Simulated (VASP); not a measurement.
# ScPd (Pm-3m) in VASP: single point with r2SCAN

Aim: the single point of ScPd with r2SCAN.

All numbers are computed with VASP 6.6.1; they aren't measurements. Logs are shortened: lines on timing, memory, paths and dates and some standing lists are left out, and cuts for length are marked.

## 1. The cell of the first run

The structure is cubic, space group Pm-3m (No. 221). Conventional cell: a = 3.345 Å, b = 3.345 Å, c = 3.345 Å, α = 90.00°, β = 90.00°, γ = 90.00°. Pd (site symmetry m-3m) has 8 Sc at 2.90 Å and 6 Pd at 3.34 Å within 3.8 Å. Sc (site symmetry m-3m) has 8 Pd at 2.90 Å and 6 Sc at 3.34 Å within 3.8 Å.

## 2. Single point, r2SCAN

Contents of POSCAR:

```
ScPd
1.0
    3.3446360000      0.0000000000      0.0000000000
    0.0000000000      3.3446360000      0.0000000000
    0.0000000000      0.0000000000      3.3446360000
Pd Sc
1 1
Direct
    0.0000000000      0.0000000000      0.0000000000
    0.5000000000      0.5000000000      0.5000000000
```

Contents of INCAR.step1:

```
SYSTEM = ScPd
ALGO = Normal
EDIFF = 1E-5
ENCUT = 550
GGA = PE
GGA_COMPAT = .False.
ISMEAR = -1
LASPH = .True.
LCHARG = .False.
LREAL = .False.
LWAVE = .True.
NBANDS = 18
NELM = 120
PREC = Accurate
SIGMA = 0.0582
```

Contents of INCAR.step2:

```
SYSTEM = ScPd
ALGO = Normal
EDIFF = 1E-6
ENCUT = 550
GGA_COMPAT = .False.
ISIF = 2
ISMEAR = -1
ISTART = 1
LASPH = .True.
LCHARG = .False.
LMIXTAU = .True.
LREAL = .False.
LWAVE = .False.
METAGGA = R2SCAN
NBANDS = 18
NELM = 120
PREC = Accurate
SIGMA = 0.0582
```

Contents of KPOINTS:

```
k-points
0
Gamma
  10 10 10
  0 0 0
```

Potentials or basis: VASP PAW PBE potentials, release 64 (Pd, Sc_sv).

Command:

```sh
> cat potpaw_PBE.64/Pd/POTCAR potpaw_PBE.64/Sc_sv/POTCAR > POTCAR
> cp INCAR.step1 INCAR
> mpirun -np 1 vasp_std > vasp.out
> cp INCAR.step2 INCAR
> mpirun -np 1 vasp_std > vasp.out
```

OUTCAR:

```text
SYSTEM = ScPd
   EDIFF = 1E-6
   ENCUT = 550
   ISIF = 2
   ISMEAR = -1
   ISTART = 1
   LASPH = .True.
   LREAL = .False.
   METAGGA = R2SCAN
   NELM = 120
   PREC = Accurate

 ion  position               nearest neighbor table
   1  0.000  0.000  0.000-   2 2.90   2 2.90   2 2.90   2 2.90   2 2.90   2 2.90   2 2.90   2 2.90

   2  0.500  0.500  0.500-   1 2.90   1 2.90   1 2.90   1 2.90   1 2.90   1 2.90   1 2.90   1 2.90

  LATTYP: Found a simple cubic cell.
 ALAT       =     3.3446360000

  Lattice vectors:

 A1 = (   3.3446360000,   0.0000000000,   0.0000000000)
 A2 = (   0.0000000000,   3.3446360000,   0.0000000000)
 A3 = (   0.0000000000,   0.0000000000,   3.3446360000)

Analysis of symmetry for initial positions (statically):
=====================================================================
 Subroutine PRICEL returns:
 Original cell was already a primitive cell.

 Routine SETGRP: Setting up the symmetry group for a
 simple cubic supercell.

 Subroutine GETGRP returns: Found 48 space group operations
 (whereof 48 operations were pure point group operations)
 out of a pool of 48 trial point group operations.

The static configuration has the point symmetry O_h .

Analysis of symmetry for dynamics (positions and initial velocities):
=====================================================================
 Subroutine PRICEL returns:
 Original cell was already a primitive cell.

 Routine SETGRP: Setting up the symmetry group for a
 simple cubic supercell.

 Subroutine GETGRP returns: Found 48 space group operations
 (whereof 48 operations were pure point group operations)
 out of a pool of 48 trial point group operations.

The dynamic configuration has the point symmetry O_h .

 Subroutine INISYM returns: Found 48 space group operations
 (whereof 48 operations are pure point group operations),
 and found     1 'primitive' translations

----------------------------------------------------------------------------------------

                                     Primitive cell

  volume of cell :      37.4151

  direct lattice vectors                    reciprocal lattice vectors
     3.344636000  0.000000000  0.000000000     0.298986198  0.000000000  0.000000000
     0.000000000  3.344636000  0.000000000     0.000000000  0.298986198  0.000000000
     0.000000000  0.000000000  3.344636000     0.000000000  0.000000000  0.298986198

  length of vectors
     3.344636000  3.344636000  3.344636000     0.298986198  0.298986198  0.298986198

  position of ions in fractional coordinates (direct lattice)
     0.000000000  0.000000000  0.000000000
     0.500000000  0.500000000  0.500000000

  ion indices of the primitive-cell ions
   primitive index   ion index
                 1           1
                 2           2

----------------------------------------------------------------------------------------

 KPOINTS: k-points

Automatic generation of k-mesh.
 Grid dimensions read from file:
 generate k-points for:   10   10   10

 Generating k-lattice:

  Cartesian coordinates                     Fractional coordinates (reciprocal lattice)
     0.029898620  0.000000000  0.000000000     0.100000000  0.000000000  0.000000000
     0.000000000  0.029898620  0.000000000     0.000000000  0.100000000  0.000000000
     0.000000000  0.000000000  0.029898620     0.000000000  0.000000000  0.100000000

  Length of vectors
     0.029898620  0.029898620  0.029898620

  Shift w.r.t. Gamma in fractional coordinates (k-lattice)
     0.000000000  0.000000000  0.000000000

 Subroutine IBZKPT returns following result:
 ===========================================

 Found     56 irreducible k-points:

 Following reciprocal coordinates:
            Coordinates               Weight
  0.000000  0.000000  0.000000      1.000000
  0.100000  0.000000  0.000000      6.000000
  0.200000  0.000000  0.000000      6.000000
  0.300000  0.000000  0.000000      6.000000
  0.400000  0.000000  0.000000      6.000000
  0.500000  0.000000  0.000000      3.000000
[... 16 lines left out ...]
  0.200000  0.100000  0.100000     24.000000
  0.300000  0.100000  0.100000     24.000000
 [... further k-points ...]
   k-points           NKPTS =     56   k-points in BZ     NKDIM =     56   number of bands    NBANDS=     18
   number of dos      NEDOS =    301   number of ions     NIONS =      2
   total plane-waves  NPLWV =  21952
   dimension x,y,z NGX =    28 NGY =   28 NGZ =   28
   dimension x,y,z NGXF=    56 NGYF=   56 NGZF=   56
   ions per type =               1   1
   NGX,Y,Z   is equivalent  to a cutoff of  13.92, 13.92, 13.92 a.u.
   NGXF,Y,Z  is equivalent  to a cutoff of  27.83, 27.83, 27.83 a.u.
 SYSTEM =  ScPd
   PREC   = accura    normal or accurate (medium, high low for compatibility)
   ISTART =      1    job   : 0-new  1-cont  2-samecut
   ICHARG =      0    charge: 1-file 2-atom 10-const
   ISPIN  =      1    spin polarized calculation?
   LNONCOLLINEAR =      F non collinear calculations
   LSORBIT =      F    spin-orbit coupling
   LASPH  =      T    aspherical Exc in radial PAW
   ENCUT  =  550.0 eV  40.42 Ry    6.36 a.u.   6.40  6.40  6.40*2*pi/ulx,y,z
   NELM   =    120;   NELMIN=  2; NELMDL=  0     # of ELM steps
   EDIFF  = 0.1E-05   stopping-criterion for ELM
   LREAL  =      F    real-space projection
[... 7 lines left out ...]
   TEBEG  =    0.0;   TEEND  =   0.0 temperature during run
   PSTRESS=    0.0 pullay stress
   NELECT =      21.0000    total number of electrons
   NUPDOWN=      -1.0000    fix difference up-down
   EMIN   =  10.00;   EMAX   =-10.00  energy-range for DOS
   EFERMI =   0.00;   METHOD = LEGACY
   ISMEAR =    -1;   SIGMA  =   0.06  broadening in eV -4-tet -1-fermi 0-gaus
   EFERMI_NEDOS =   21; number of points for ismear=-14 and -15
   IALGO  =     38    algorithm
   IMIX   =      4    mixing-type and parameters
     AMIX     =   0.40;   BMIX     =  1.00
     AMIX_MAG =   1.60;   BMIX_MAG =  1.00
  volume/ion in A,a.u.               =      18.71       126.24
  Fermi-wavevector in a.u.,A,eV,Ry     =   1.350410  2.551905 24.811692  1.823608
  Thomas-Fermi vector in A             =   2.477917
   LORBIT       =      0    0 simple, 1 ext, 2 COOP (PROOUT), +10 PAW based schemes
   METAGGA = R2SCAN    functional components
   LHFCALC =     F    Hartree Fock is set to
   AEXX    =    0.0000 exact exchange contribution
   IVDW    =     0    specifies the selected vdW correction
   LEPSILON=     F    determine dielectric tensor
   LRPA    =     F    only Hartree local field effects (RPA)
 non-spin polarized calculation
  energy-cutoff  :      550.00
  volume of cell :       37.42
 maximum number of plane-waves:      1112
 NGX is ok and might be reduce to    28
   NGX = 13   NGY = 13   NGZ = 13

 number of electron      20.9999997 magnetization

 Free energy of the ion-electron system (eV)
  ---------------------------------------------------
  ext. energy  EPLUGINS =         0.00000000
  ---------------------------------------------------
  free energy    TOTEN  =       -36.13748498 eV

  energy without entropy =      -36.11735475  energy(sigma->0) =      -36.12741987

 E-fermi :   6.8790     XC(G=0): -12.3068

 val. band max:        6.8165081847   @ k =   0.5000   0.4000   0.3000
 cond. band min:       6.8806049693   @ k =   0.4000   0.2000   0.2000
 fundamental gap:      0.0640967846
 Fermi energy:         6.8789727525

 k-point     1 :       0.0000    0.0000    0.0000
  band No.  band energies     occupation
      1     -45.3400      2.00000
      2     -22.8944      2.00000
      3     -22.8944      2.00000
      4     -22.8944      2.00000
      5      -0.0471      2.00000
      6       2.2418      2.00000
[... 10 lines left out ...]
     17      14.4925      0.00000
     18      14.4925      0.00000

 k-point     2 :       0.1000    0.0000    0.0000
  band No.  band energies     occupation
      1     -45.3385      2.00000
      2     -22.9118      2.00000
      3     -22.8933      2.00000
      4     -22.8933      2.00000
      5       0.1237      2.00000
      6       2.2961      2.00000
[... 10 lines left out ...]
     17      14.9627      0.00000
     18      14.9627      0.00000

 k-point     3 :       0.2000    0.0000    0.0000
  band No.  band energies     occupation
      1     -45.3346      2.00000
      2     -22.9570      2.00000
      3     -22.8904      2.00000
      4     -22.8904      2.00000
      5       0.6127      2.00000
      6       2.4467      2.00000
[... 10 lines left out ...]
     17      16.1257      0.00000
     18      16.1257      0.00000

 k-point     4 :       0.3000    0.0000    0.0000
  band No.  band energies     occupation
      1     -45.3297      2.00000
      2     -23.0124      2.00000
      3     -22.8868      2.00000
      4     -22.8868      2.00000
      5       1.3289      2.00000
      6       2.6522      2.00000
[... 10 lines left out ...]
     17      17.6591      0.00000
     18      17.6591      0.00000

 k-point     5 :       0.4000    0.0000    0.0000
  band No.  band energies     occupation
      1     -45.3258      2.00000
      2     -23.0568      2.00000
      3     -22.8839      2.00000
      4     -22.8839      2.00000
      5       2.0217      2.00000
      6       2.8391      2.00000
[... 10 lines left out ...]
     17      19.3749      0.00000
     18      19.3749      0.00000

 k-point     6 :       0.5000    0.0000    0.0000
  band No.  band energies     occupation
      1     -45.3243      2.00000
      2     -23.0737      2.00000
      3     -22.8828      2.00000
      4     -22.8828      2.00000
      5       2.2981      2.00000
      6       2.9167      2.00000
[... 307 lines left out ...]
 k-point    21 :       0.5000    0.5000    0.0000
  band No.  band energies     occupation
      1     -45.3104      2.00000
      2     -23.0438      2.00000
      3     -23.0438      2.00000
      4     -22.8650      2.00000
      5       2.0933      2.00000
      6       2.2641      2.00000
[... 10 lines left out ...]
     17      14.2141      0.00000
     18      14.9510      0.00000

 k-point    22 :       0.1000    0.1000    0.1000
  band No.  band energies     occupation
      1     -45.3356      2.00000
      2     -22.9120      2.00000
      3     -22.9077      2.00000
      4     -22.9077      2.00000
      5       0.4535      2.00000
      6       2.4506      2.00000
[... 10 lines left out ...]
     17      14.4630      0.00000
     18      14.7872      0.00000

 k-point    23 :       0.2000    0.1000    0.1000
  band No.  band energies     occupation
      1     -45.3317      2.00000
      2     -22.9538      2.00000
      3     -22.9064      2.00000
      4     -22.9048      2.00000
      5       0.9163      2.00000
      6       2.5815      2.00000
[... 10 lines left out ...]
     17      15.5212      0.00000
     18      15.5217      0.00000

 k-point    24 :       0.3000    0.1000    0.1000
  band No.  band energies     occupation
      1     -45.3270      2.00000
      2     -23.0080      2.00000
      3     -22.9017      2.00000
      4     -22.9011      2.00000
      5       1.5765      2.00000
      6       2.7599      2.00000
[... 10 lines left out ...]
     17      16.6162      0.00000
     18      16.8349      0.00000

 [... further k-points ...]

------------------------ aborting loop because EDIFF is reached ----------------------------------------

  FORCE on cell =-STRESS in cart. coord.  units (eV):
  Direction    XX          YY          ZZ          XY          YZ          ZX
  --------------------------------------------------------------------------------------
  -------------------------------------------------------------------------------------
  Total       -1.0154694     -1.0154694     -1.0154694     -0.0000000      0.0000000     -0.0000000
  in kB      -43.4841349    -43.4841349    -43.4841349     -0.0000000      0.0000000     -0.0000000
  external PRESSURE =     -43.4841349 kB  Pullay stress =       0.0000000 kB

 VOLUME and BASIS-vectors are now :
 -----------------------------------------------------------------------------
  energy-cutoff  :      550.00
  volume of cell :       37.42
      direct lattice vectors                 reciprocal lattice vectors
     3.344636000  0.000000000  0.000000000     0.298986198  0.000000000  0.000000000
     0.000000000  3.344636000  0.000000000     0.000000000  0.298986198  0.000000000
     0.000000000  0.000000000  3.344636000     0.000000000  0.000000000  0.298986198

 POSITION                                       TOTAL-FORCE (eV/Angst)
 -----------------------------------------------------------------------------------
      0.00000      0.00000      0.00000         0.000000      0.000000      0.000000
      1.67232      1.67232      1.67232         0.000000      0.000000      0.000000
 -----------------------------------------------------------------------------------
    total drift:                                0.000000      0.000000      0.000000

  FREE ENERGIE OF THE ION-ELECTRON SYSTEM (eV)
  ---------------------------------------------------
  free  energy   TOTEN  =       -36.1374849834 eV

  energy  without entropy=      -36.1173547528  energy(sigma->0) =      -36.12741987
```

It took 3 min on 1 thread of Intel Xeon 8481C, shared host; peak memory 0.2 GiB.

What came out:

* Free energy: -36.1375 eV
* Pressure: -4.3 GPa
* Band gap on the k mesh: zero (an odd number of electrons rules out a gap without spin polarisation)

Levels at points of the mesh, in eV from the Fermi level:
```csv
k point,band 8,band 9,band 10,band 11,band 12,band 13
"(0.00, 0.00, 0.00)",-2.89,-2.89,-2.89,1.26,1.26,3.20
"(0.50, 0.00, 0.00)",-3.19,-3.05,-2.63,-0.84,0.23,1.39
"(0.50, 0.50, 0.00)",-3.63,-2.03,-0.58,0.48,0.48,1.71
"(0.50, 0.50, 0.50)",-1.99,-1.99,-1.09,-1.09,-1.09,3.65
```

Caveat: the cell stands under tension; the PAW data sets were made with another functional, which shifts forces and pressure a little.

The gap in the log of VASP goes by the Fermi energy; the results here count the filled bands.